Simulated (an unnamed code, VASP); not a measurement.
# CuOs (Cu-Os-Os-Cu stack, (100) layers) in two plane-wave programs, part 2 of 2

Wanted: the spread between two codes on one cell, functional and k mesh. The cell is taken from a series of runs on this material, whose earlier steps may have relaxed, scaled, displaced or heated it; both programs get it as it stands.

VASP 6.6.1 and the unnamed code.

So far: Set-up; VASP: zone-centre phonons, PBE.

### Step 3. The unnamed code: zone-centre phonons, PBE

Level of this step: the unnamed code beside VASP: Kohn-Sham DFT, plane waves, PBE (unnamed code).

The unnamed code runs on its PAW soft_1 files.

The same cell, functional, mesh and smearing now go to the unnamed code, which takes its cutoff from its data sets.

The input, input.yaml:

```yaml
crystal:
  lattice:
    - [2.7142996172, 0.0, 0.0]
    - [0.0, 2.7142996172, 0.0]
    - [0.0, 0.0, 35.2952772987]
  atoms:
    - { symbol: Cu, position: [0.0, 0.0, 0.1603232084] }
    - { symbol: Os, position: [0.5, 0.5, 0.2121763963] }
    - { symbol: Os, position: [0.0, 0.0, 0.2623244798] }
    - { symbol: Cu, position: [0.5, 0.5, 0.3141776677] }
  periodic: [true, true, false]
kpoints:
  mp_grid: { grid: [6, 6, 1] }
hamiltonian:
  xc: pbe
  pseudopotentials: { kind: paw, paw: { folder: soft_1 } }
scf:
  occupations: { method: methfessel_paxton, width: 0.2 }
output:
  eigenvalues: true
phonons:
  method: dfpt
  qmesh: [2, 2, 1]
  temperatures: { t_max: 1000, t_step: 50 }
  qpath:
    path: [[0.0, 0.0, 0.0], [0.0, 0.5, 0.0], [0.5, 0.5, 0.0], [0.0, 0.0, 0.0]]
    npoints: 10
  electrical_resistivity:
    mesh: [12, 12, 1]
    temperatures: [20.0, 50.0, 77.0, 100.0, 150.0, 200.0, 300.0, 400.0, 600.0, 800.0]
  superconductivity: { mesh: [12, 12, 1], eliashberg_equations: false }
  electron_occupations: "off"
```

On the command line:

```bash
$ dft run input.yaml --threads 4 --pin off --max-ram 12288MiB --backend cpu --events-out ev --progress --plain --runs-dir out
```

Numbers of over 12 decimals in the logs are rounded to 6 here.

The log of the run:

```text
Warning: crystal.symmetry: narrowed to the stabiliser of the run's FFT grids — unitary ops 16 → 8. A phonons.method: dfpt run fills in the rows of the dynamical matrix that it does not solve by its symmetry operations, which is exact only for operations that map its FFT grids onto themselves: filled in by any other, the frequencies could depend on the order in which like atoms are typed, or, by more than the grids' own error, on where the crystal sits among the grids' points. Excluded: 8 operations. The run can therefore solve more perturbations, solve them on more k-points, or both, and cost more. [rest of the remark cut]
Engine: dft, aarch64-unknown-linux-gnu
Pseudopotentials: kind: paw
Pseudopotential: Cu, paw, valence charge 19, recommended cutoff 420 eV (normal), soft_1/Cu.paw
Pseudopotential: Os, paw, valence charge 16, recommended cutoff 420 eV (normal), soft_1/Os.paw
Functional definition: PBE
  parameter kappa = 0.804
  parameter beta = 0.066725
  exchange = pbe_x(kappa = kappa, mu = beta*pi^2/3)
  correlation = pbe_c(beta = beta)
Crystal: 4 atoms, lattice volume = 260.035 Å³
Basis set: ecut = 420 eV, 5177 PW (Γ), exchange–correlation on 40×40×480 points (8 copies of the dense FFT grid, shifted against one another)
Bands: 42, of which v1, the nominal top of the filled ones, is band 35 counted from 1 (34 counted from 0)
Symmetry: 16 space group operations
k-points: 10 of 36 (irreducible under 8 space group operations)
Non-local potential: Cu, projectors of the file, l = 0: 3, l = 1: 2, l = 2: 3, l = 3: 1
Non-local potential: Os, projectors of the file, l = 0: 3, l = 1: 2, l = 2: 2, l = 3: 1
PAW form: soft (Blöchl's): semilocal exchange-correlation on the pseudo side does not see the compensation charge
PAW one-centre angular grid: Cu, 590 points (default); XC on 64 Gauss nodes
PAW one-centre angular grid: Os, 590 points (default); XC on 64 Gauss nodes
Initial density: superposition of atomic densities (neutral atoms: chi_scale 0, normalization atom)
Initial wavefunctions: pseudopotential atomic-orbital guess
Functional: x = pbe(κ = 0.804, μ = 0.219515), c = pbe(β = 0.066725)
SCF iter   1: F=—  HF=-36026.029418 eV  |F-HF|=—  |Δ(HF+E_count)|=         —  Δρ=1.92e-1  dr2=1.43e2  ethr=3.10e-3  ⟨swp⟩=16.4  Hψ=3171  notcnv=0
preconditioner: auto → LDOS  [metal: Δε(μ)=0.050 eV  Ē_g=5.893 eV  σ=0.200 eV  W_gap=0.21  n_scr=24 (ndim 8)  ℏωp=14.2 eV  f_vac=0.747  D(μ)=6.84/eV (n_scr^D=24)  β→1.0]
SCF iter   2: F=—  HF=-36022.619698 eV  |F-HF|=—  |Δ(HF+E_count)|=    3.41e0  S|Δr|=    0.00e0  Δρ=7.52e-2  dr2=1.69e1  ethr=3.10e-3  ⟨swp⟩=3.8  Hψ=1257  notcnv=0  defer=9
SCF iter   3: F=—  HF=-36021.042489 eV  |F-HF|=—  |Δ(HF+E_count)|=    1.58e0  S|Δr|=    0.00e0  Δρ=9.37e-2  dr2=2.40e1  ethr=3.10e-3  ⟨swp⟩=4.3  Hψ=1226  notcnv=0  defer=20
[...]
k-point 2: bands = [... 31 lower, -6.3003, -5.8001, -5.4069, -5.3932, -4.5798, -2.9514, -2.4892, -2.1239, ... 3 higher]
  k-point 9: bands = [... 31 lower, -4.6019, -3.2549, -3.2549, -1.4767, -1.4767, -0.9363, -0.9363, 2.3895, ... 3 higher]
--- Phonons (Γ-DFPT): 8 representative perturbations + reference (Σ response iterations 45) ---
  ASR residual: 3.713e-5 → 0.000e0 eV/Å²; symmetrization residual: 3.154e-7 eV/Å²
  The last average, over the group as it would stand without the narrowing to the FFT grids, took up to 6.872e-8 eV/Å² of the zone centre's force constants
  ASR residual per site (eV/Å²): 3.70e-5 3.63e-5 3.62e-5 3.71e-5
  Γ frequencies (cm⁻¹): 0.00 0.00 0.00 102.94 102.94 123.29 123.29 150.63 177.39 177.39 187.52 208.82
--- Phonons (arbitrary-q DFPT): 3 irreducible q on the 2×2×1 mesh ---
  q = [0.0000, 0.0000, 0.0000] (star 1, of the zone-centre solve; hermiticity 3.70e-8, symmetrization 4.19e-13, taken by the last average 4.03e-9): -0.00 0.00 0.00 102.94 102.94 123.29 123.29 150.63 177.39 177.39 187.52 208.82
  q = [0.0000, -0.5000, 0.0000] (star 2, 12 solved perturbations on 16 of 36 k-point pairs; hermiticity 4.88e-8, symmetrization 1.05e-10, taken by the last average 3.05e-9): 87.44 87.44 100.56 100.56 128.29 128.29 154.23 154.23 170.31 170.31 212.15 212.15
  q = [-0.5000, -0.5000, 0.0000] (star 1, 8 solved perturbations in 104 linear systems a pass and spin channel, the states on 16 of 36 k-point pairs; hermiticity 5.82e-8, symmetrization 6.85e-11, taken by the last average 3.52e-9): 123.62 123.62 132.01 132.01 145.45 145.45 172.24 172.24 172.59 172.59 205.07 205.07
  sum rule: each row above includes the acoustic sum rule's correction from the zone centre's row sums; it moved no ω² by more than (0.40 cm⁻¹)²
  mesh force constants: q→R imaginary residual 1.67e-17; ASR residual 3.713e-5 → 0.000e0 eV/Å²; symmetrization residual 3.862e-15 eV/Å²
  interpolated dispersion: 31 rows × 12 modes
  density of states and harmonic sums: on the 24×24×1 q-mesh, interpolated from the force constants of a 2×2×1 supercell (no non-analytic term)
  largest difference from the sums on the solved wave vectors: F 1.72e-1 eV, S 2.36e-4 and C_V 6.42e-5 eV/K
  zero-point energy: 0.105496 eV/cell   skipped modes (ω ≤ 0): 3   left out of the sums: 4.34e-4 of the cell's modes: C_V's classical limit lies that fraction below 3 k_B per atom; for a crystal, a wire or a layer, F and S can be off by more, and a phonons.interpolated_qmesh denser along its periods is the remedy for the sampling
--- Electrical resistivity: potentials and phonons of a 2×2×1 supercell ---
  scattering by harmonic phonons alone, with no dipole-dipole term; scattering by other electrons, impurities, surfaces and spin disorder is left out, and so is spin–orbit coupling
  the resistivity is that of a variational response, whose dependence on the energy is improved iteratively
  tensors lie in the sheet's plane, the Hall coefficient along its normal; that, the resistivity and the plasma energy are of the whole cell, vacuum included; the cell is 35.295 Å high
  at the Fermi level of each mesh (of a tensor half of its trace):
           mesh   spin    states/(eV spin)  plasma energy (eV)         λ      λ_tr    ħω_log (meV)
        12×12×1                     1.8224              3.5232    0.4635    0.4532          14.748
          6×6×1                     1.7769              4.0714    0.4416    0.4550          14.874
          3×3×1                     1.1819              3.1905    0.2618    0.3214          15.014
  resistivity on the deck's mesh, µΩ·cm:
     T (K)       trace/2  mesh converged            xx            yy            zz    lowest order   relaxation time
     20.00     6.8257e-2              no     6.8257e-2     6.8258e-2      0.0000e0       1.3601e-1         8.9517e-2
     50.00      2.1390e0              no      2.1390e0      2.1390e0      0.0000e0        2.8736e0          2.1229e0
     77.00      6.0816e0              no      6.0816e0      6.0816e0      0.0000e0        7.1323e0          5.9230e0
    100.00      9.8295e0              no      9.8295e0      9.8295e0      0.0000e0        1.1020e1          9.5640e0
    150.00      1.7804e1              no      1.7804e1      1.7804e1      0.0000e0        1.9334e1          1.7340e1
    200.00      2.5374e1              no      2.5374e1      2.5374e1      0.0000e0        2.7356e1          2.4724e1
    300.00      3.9886e1              no      3.9886e1      3.9886e1      0.0000e0        4.2957e1          3.8860e1
    400.00      5.4012e1              no      5.4012e1      5.4012e1      0.0000e0        5.8353e1          5.2595e1
    600.00      8.1483e1              no      8.1483e1      8.1483e1      0.0000e0        8.9007e1          7.9215e1
    800.00      1.0807e2              no      1.0807e2      1.0807e2      0.0000e0        1.1976e2          1.0479e2
  sheet resistance at 20 K: 0.1934 Ω
  mean free path at 20 K (of a tensor half of its trace): 4226 nm by what each carries, 3003 by the Fermi surface alone
  sheet resistance at 50 K: 6.060 Ω
  mean free path at 50 K (of a tensor half of its trace): 130 nm by what each carries, 95.8 by the Fermi surface alone
  sheet resistance at 77 K: 17.23 Ω
  mean free path at 77 K (of a tensor half of its trace): 42.7 nm by what each carries, 33.7 by the Fermi surface alone
  sheet resistance at 100 K: 27.85 Ω
  mean free path at 100 K (of a tensor half of its trace): 25.6 nm by what each carries, 20.8 by the Fermi surface alone
  sheet resistance at 150 K: 50.44 Ω
  mean free path at 150 K (of a tensor half of its trace): 13.8 nm by what each carries, 11.5 by the Fermi surface alone
  sheet resistance at 200 K: 71.89 Ω
  mean free path at 200 K (of a tensor half of its trace): 9.64 nm by what each carries, 8.08 by the Fermi surface alone
  sheet resistance at 300 K: 113.0 Ω
  mean free path at 300 K (of a tensor half of its trace): 6.17 nm by what each carries, 5.14 by the Fermi surface alone
  Hall coefficient in a weak field at 300 K (along the normal): 2.161e-10 m³/C (as a tensor it moves by 18.6 % between the two finest meshes); by each state's relaxation time: 2.060e-10 m³/C; by a constant relaxation time: (none: it, or that of a finer mesh, parts from a neighbouring mesh's by over half of the finer one's)
  sheet resistance at 400 K: 153.0 Ω
  mean free path at 400 K (of a tensor half of its trace): 4.61 nm by what each carries, 3.79 by the Fermi surface alone
  Hall coefficient in a weak field at 400 K (along the normal): 2.597e-10 m³/C (as a tensor it moves by 4.9 % between the two finest meshes); by each state's relaxation time: 2.447e-10 m³/C; by a constant relaxation time: 1.564e-10 m³/C
  sheet resistance at 600 K: 230.9 Ω
  mean free path at 600 K (of a tensor half of its trace): 3.15 nm by what each carries, 2.52 by the Fermi surface alone
  Hall coefficient in a weak field at 600 K (along the normal): 3.720e-10 m³/C (as a tensor it moves by 8.5 % between the two finest meshes); by each state's relaxation time: 3.446e-10 m³/C; by a constant relaxation time: 2.098e-10 m³/C
  sheet resistance at 800 K: 306.2 Ω
  mean free path at 800 K (of a tensor half of its trace): 2.47 nm by what each carries, 1.90 by the Fermi surface alone
  Hall coefficient in a weak field at 800 K (along the normal): 4.836e-10 m³/C (as a tensor it moves by 11.4 % between the two finest meshes); by each state's relaxation time: 4.442e-10 m³/C; by a constant relaxation time: 2.605e-10 m³/C
  the resistivity times a path that all electrons share, by the Fermi surface of the deck's mesh alone (half of the trace): 2.049e-15 Ω·m²
  not converged in the mesh (λ; the resistivity at 20 K by 35.05 %; the resistivity at 50 K by 23.70 %; the resistivity at 77 K by 24.12 %; the resistivity at 100 K by 24.37 %; the resistivity at 150 K by 24.56 %; the resistivity at 200 K by 24.49 %; the resistivity at 300 K by 23.92 %; the resistivity at 400 K by 22.99 %; the resistivity at 600 K by 20.93 %; the resistivity at 800 K by 18.95 %): between neighbouring [...]
  vibrations of 4 cells: unjudged by the run; compare a larger repeat
  the changes of the potential over all sites missed a rigid shift's by 0.33 % (the site terms' by 0.00 %)
  between the force constants' wavevectors the phonons are obtained by Fourier interpolation alone: phonons.electron_occupations is off
[the section on superconductivity is kept apart]
```

Elapsed: 3.9 min, on 4 threads of Arm Neoverse V1, shared host; peak memory 2.6 GiB.

The column dr2 measures how far the density is from self-consistency, as an energy; F and HF (Harris–Foulkes) agree once it is small.

### Step 4. Comparison

Known differences besides the potentials themselves: the unnamed code cuts the interaction across the vacuum, VASP repeats the sheet without a dipole correction; VASP's run holds the zone centre alone; the data sets hold 70 valence electrons in the unnamed code (on its PAW soft_1 files) and 38 in VASP; the cutoff is 420 eV in the unnamed code and 600 eV in VASP. Total energies have different zeros and are not compared.

Both answers:

```tsv
quantity	unnamed code	VASP	difference
optical mode 1 to 2 (cm⁻¹)	102.9	102.0	+0.91 %
optical mode 3 to 4 (cm⁻¹)	123.3	122.7	+0.45 %
optical mode 5 (cm⁻¹)	150.6	151.1	-0.32 %
optical mode 6 to 7 (cm⁻¹)	177.4	177.1	+0.19 %
optical mode 8 (cm⁻¹)	187.5	187.8	-0.16 %
optical mode 9 (cm⁻¹)	208.8	210.0	-0.54 %
```

Modes are paired by rising frequency, not by their patterns, so a pair may set unlike modes beside each other; they are those without the splitting of longitudinal modes. Where the cell holds vacuum, a pressure given here is an average over it and none of the material.

### Step 5. Summary of results

```json
{
 "r.m.s. difference of the optical zone-centre modes, each program's sorted by frequency (zone-centre phonons, PBE)": "0.68 cm⁻¹",
 "difference in optical mode 1 to 2 (zone-centre phonons, PBE)": "+0.9 %"
}
```

In words: The r.m.s. difference of the optical zone-centre modes, each program's sorted by frequency is 0.68 cm⁻¹ (zone-centre phonons, PBE). The data sets hold unlike numbers of valence electrons (70 in the unnamed code and 38 in VASP), so part of the differences may come from the potentials. Among the rows given in per cent, the largest difference of the zone-centre phonons, PBE pair is in optical mode 1 to 2, +0.9 %. Such differences can come from data sets, numerical settings and the points named under the comparisons, not from the functional's error against experiment.

[Lines on the potential files, build, host, timing and source positions are cut from VASP's logs without a mark.]

[Logs are printed without paths, hosts, clocks, repeated set-up lines and the standing remarks that a program may print on its own settings, such as how far it seeks lower states.]

[Hosts, paths, dates, database ids (printed as entryN), source tags and the programs' standing remarks are cut or masked in the printed files.]

[VASP runs that did not converge can be left out without a line of their own.]
